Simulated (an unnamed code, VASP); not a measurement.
# Mo2N in two plane-wave programs

One calculation is typed for both programs; each brings its own data sets. How far apart do they land? The cell is taken from a series of runs on this material, whose earlier steps may have relaxed, scaled, displaced or heated it; both programs get it as it stands.

Method: plane waves, with VASP 6.6.1 beside it; PBE, in the unnamed code.

### Step 1. The structure

The cell holds 3 atoms: 1 N and 2 Mo. Cell: a = 2.745 Å, b = 2.745 Å, c = 28.600 Å, α = 90.0°, β = 90.0°, γ = 120.0°. Vacuum lies along c.

### Step 2. The unnamed code: zone-centre phonons, PBE

The unnamed code runs on its PAW soft_1 files.

Second derivatives magnify differences that forces hide, and they need a tight electronic threshold.

input.yaml

```yaml
crystal:
  lattice:
    - [2.7451225334, 0.0, 0.0]
    - [-1.3725612667, 2.3773458504, 0.0]
    - [0.0, 0.0, 28.6]
  atoms:
    - { symbol: "N", position: [0.0, 0.0, 0.3496503497] }
    - { symbol: Mo, position: [0.3333333333, 0.6666666667, 0.399983694] }
    - { symbol: Mo, position: [0.6666666667, 0.3333333333, 0.2993170054] }
  periodic: [true, true, false]
kpoints:
  mp_grid: { grid: [18, 18, 1] }
hamiltonian:
  xc: pbe
  pseudopotentials: { kind: paw, paw: { folder: soft_1 } }
scf:
  occupations: { method: methfessel_paxton, width: 0.2 }
output:
  eigenvalues: true
phonons:
  method: dfpt
```

Command:

```sh
$ dft run input.yaml --threads 4 --pin off --max-ram 16384MiB --backend cpu --events-out ev --progress --plain --runs-dir out
```

Numbers of over 12 decimals in the logs are rounded to 6 here.

What it wrote:

```text
Warning: crystal.symmetry: narrowed to the stabiliser of the run's FFT grids — unitary ops 12 → 6. A phonons.method: dfpt run fills in the rows of the dynamical matrix that it does not solve by its symmetry operations, which is exact only for operations that map its FFT grids onto themselves: filled in by any other, the frequencies could depend on the order in which like atoms are typed, or, by more than the grids' own error, on where the crystal sits among the grids' points. Excluded: 6 operations. The run can therefore solve more perturbations, solve them on more k-points, or both, and cost more. [rest of the remark cut]
Engine: dft, aarch64-unknown-linux-gnu
Pseudopotentials: kind: paw
Pseudopotential: N, paw, valence charge 5, recommended cutoff 420 eV (normal), soft_1/N.paw
Pseudopotential: Mo, paw, valence charge 14, recommended cutoff 420 eV (normal), soft_1/Mo.paw
Functional definition: PBE
  parameter kappa = 0.804
  parameter beta = 0.066725
  exchange = pbe_x(kappa = kappa, mu = beta*pi^2/3)
  correlation = pbe_c(beta = beta)
Crystal: 3 atoms, lattice volume = 186.647 Å³
Basis set: ecut = 420 eV, 3677 PW (Γ), exchange–correlation on 40×40×384 points (8 copies of the dense FFT grid, shifted against one another)
Bands: 21, of which v1, the nominal top of the filled ones, is band 17 counted from 1 (16 counted from 0)
Symmetry: 12 space group operations
k-points: 91 of 324 (irreducible under 2 space group operations, time reversal used)
Non-local potential: N, projectors of the file, l = 0: 2, l = 1: 2, l = 2: 1
Non-local potential: Mo, projectors of the file, l = 0: 3, l = 1: 2, l = 2: 2, l = 3: 1
PAW form: soft (Blöchl's): semilocal exchange-correlation on the pseudo side does not see the compensation charge
PAW one-centre angular grid: N, 110 points (default); XC on 64 Gauss nodes
PAW one-centre angular grid: Mo, 590 points (default); XC on 64 Gauss nodes
Initial density: superposition of atomic densities (neutral atoms: chi_scale 0, normalization atom)
Initial wavefunctions: pseudopotential atomic-orbital guess
Functional: x = pbe(κ = 0.804, μ = 0.219515), c = pbe(β = 0.066725)
SCF iter   1: F=—  HF=-10297.439463 eV  |F-HF|=—  |Δ(HF+E_count)|=         —  Δρ=7.80e-2  dr2=1.55e1  ethr=3.10e-3  ⟨swp⟩=11.4  Hψ=15719  notcnv=0
preconditioner: auto → LDOS  [metal: Δε(μ)=0.030 eV  Ē_g=8.055 eV  σ=0.200 eV  W_gap=0.13  n_scr=18 (ndim 8)  ℏωp=11.2 eV  f_vac=0.730  D(μ)=2.63/eV (n_scr^D=14)  β→1.0]
SCF iter   2: F=—  HF=-10294.164805 eV  |F-HF|=—  |Δ(HF+E_count)|=    3.27e0  S|Δr|=    0.00e0  Δρ=3.39e-2  dr2=1.77e0  ethr=3.10e-3  ⟨swp⟩=12.0  Hψ=25235  notcnv=0
automatic band count: the SCF goes on with 25 bands, as 21 were too few: they end inside the smearing window of the response
SCF iter   3: F=—  HF=-10293.893079 eV  |F-HF|=—  |Δ(HF+E_count)|=   2.72e-1  S|Δr|=    0.00e0  Δρ=8.28e-3  dr2=1.60e-1  ethr=3.10e-3  ⟨swp⟩=3.8  Hψ=6637  notcnv=0  defer=152
SCF iter   4: F=—  HF=-10293.862965 eV  |F-HF|=—  |Δ(HF+E_count)|=   3.01e-2  S|Δr|=    0.00e0  Δρ=1.94e-3  dr2=1.20e-2  ethr=4.83e-4  ⟨swp⟩=4.0  Hψ=5131  notcnv=0  defer=152
SCF iter   5: F=—  HF=-10293.862123 eV  |F-HF|=—  |Δ(HF+E_count)|=   8.42e-4  S|Δr|=    0.00e0  Δρ=6.33e-4  dr2=9.23e-4  ethr=3.64e-5  ⟨swp⟩=3.8  Hψ=4874  notcnv=0  defer=152
SCF iter   6: F=—  HF=-10293.862220 eV  |F-HF|=—  |Δ(HF+E_count)|=   9.70e-5  S|Δr|=    0.00e0  Δρ=1.83e-4  dr2=8.13e-5  ethr=2.80e-6  ⟨swp⟩=4.0  Hψ=4890  notcnv=0  defer=152
SCF iter   7: F=—  HF=-10293.862292 eV  |F-HF|=—  |Δ(HF+E_count)|=   7.23e-5  S|Δr|=    0.00e0  Δρ=5.26e-5  dr2=1.26e-5  ethr=2.46e-7  ⟨swp⟩=3.7  Hψ=4345  notcnv=0  defer=152
SCF iter   8: F=—  HF=-10293.862294 eV  |F-HF|=—  |Δ(HF+E_count)|=   1.62e-6  S|Δr|=    0.00e0  Δρ=9.81e-6  dr2=7.55e-7  ethr=3.82e-8  ⟨swp⟩=3.2  Hψ=3640  notcnv=0  defer=152
SCF iter   9: F=—  HF=-10293.862435 eV  |F-HF|=—  |Δ(HF+E_count)|=   1.41e-4  S|Δr|=    0.00e0  Δρ=2.68e-6  dr2=1.14e-8  ethr=2.29e-9  ⟨swp⟩=3.6  Hψ=4704  notcnv=0  defer=152
SCF iter  10: F=—  HF=-10293.862435 eV  |F-HF|=—  |Δ(HF+E_count)|=   1.54e-8  S|Δr|=    0.00e0  Δρ=3.50e-7  dr2=1.59e-10  ethr=3.47e-11  ⟨swp⟩=4.2  Hψ=5463  notcnv=0  defer=152
SCF iter  11: F=-10293.862435 eV  HF=-10293.862435 eV  |F-HF|=7.64e-11  |Δ(HF+E_count)|=   2.16e-9  S|Δr|=    0.00e0  Δρ=5.82e-8  dr2=3.33e-12  ethr=1.00e-12  ⟨swp⟩=26.6  Hψ=23214  notcnv=0
SCF 1 converged in 11 iterations: F = -10293.862435 eV  dr2 = 3.33e-12
  greatest PAW one-centre occupation: 0.999 electrons in one spin orbital (limit 2), on the Mo atom at site 2 (counted from 0), in its partial waves of l = 0
DFPT response loops at Γ: preconditioner auto → none (partly filled bands, converged f_vac=0.735); β = 0.50; Broyden in place of MSR1
SCF converged after 11 iterations
Stability not checked: this state was not tested for a lower state beside it, because cold or Methfessel-Paxton smearing, or corrected tetrahedra, fill the levels in a way that the test cannot read (fill_not_monotonic; see scf.lower_state_search)
Free energy (F): -10293.862435 eV
Harris-Foulkes:  -10293.862435 eV  (|F-HF|=7.64e-11)
Internal energy: -10293.865071 eV  (E = F + TS)
E sigma→0 (E₀):  -10293.863094 eV
Entropy (-TS):   0.002636 eV (0.879 meV/atom)
Fermi energy:    -5.116452 eV
--- Per-component energies (eV) ---
  E_band       = -926.237234
  E_kinetic    = 973.229481
  E_local      = -85297.304089  (includes V_loc(G=0)·N_el)
  E_nonlocal   = 333.302029
  E_hartree    = 41958.315672
  E_xc         = -410.080954
  E_vxc        = -512.379227  (∫ρ·V_xc dr)
  E_paw        = -6551.832333  (= ΣΔE_a)
  E_vpaw       = -339.717628  (= ΣTr[D̂ρ^β])
  E_aug_tail   = 0.000968  (compensation charges beyond the density's cutoff)
  E_ewald      = 38700.504155
  E_smearing   = 0.002636  (= −TS)
  E_closure    = 0.000000  (closes the sum)
  Σ components = -10293.862435   (vs F -10293.862435, Δ=0.00e0)
--- Band table (eV; the first three rows and the last of 91) ---
  k-point 0: bands = [... 13 lower, -6.2609, -6.2609, -6.2194, -6.0977, -5.7284, -4.6600, -4.6600, -3.8332, ... 4 higher]
  k-point 1: bands = [... 13 lower, -6.6375, -6.1517, -6.0702, -6.0471, -5.7851, -4.7510, -4.7047, -3.7674, ... 4 higher]
  k-point 2: bands = [... 13 lower, -7.1218, -6.2552, -6.0140, -5.8291, -5.7038, -4.8124, -4.7401, -3.6571, ... 4 higher]
  k-point 90: bands = [... 13 lower, -7.0012, -6.5950, -6.2934, -5.1277, -3.8901, -3.4572, -2.3570, -2.0760, ... 4 higher]
  ° read free of the cell's end (the report's vacuum.weakly_bound_levels)
--- Phonons (Γ-DFPT): 6 representative perturbations + reference, on 91 of 324 k-points (Σ response iterations 34) ---
  ASR residual: 7.485e-5 → 0.000e0 eV/Å²; symmetrization residual: 1.103e-5 eV/Å²
  The last average, over the group as it would stand without the narrowing to the FFT grids, took up to 1.378e-6 eV/Å² of the zone centre's force constants
  ASR residual per site (eV/Å²): 1.61e-5 7.22e-5 7.48e-5
  Γ frequencies (cm⁻¹): 0.00 0.00 0.00 125.56 125.56 206.88 324.52 324.52 562.68
  non-analytic LO–TO correction: not included (Born effective charges unavailable; polar crystals: no LO–TO splitting at Γ)
```

Run time: 86 s. Hardware: 4 threads of Arm Neoverse V1, shared host; peak memory 1.3 GiB.

[end of part 1 of 2]

[Lines on the potential files, build, host, timing and source positions are cut from VASP's logs without a mark.]

[Logs are printed without paths, hosts, clocks, repeated set-up lines and the standing remarks that a program may print on its own settings, such as how far it seeks lower states.]

[Hosts, paths, dates, database ids (printed as entryN), source tags and the programs' standing remarks are cut or masked in the printed files.]

[VASP runs that did not converge can be left out without a line of their own.]
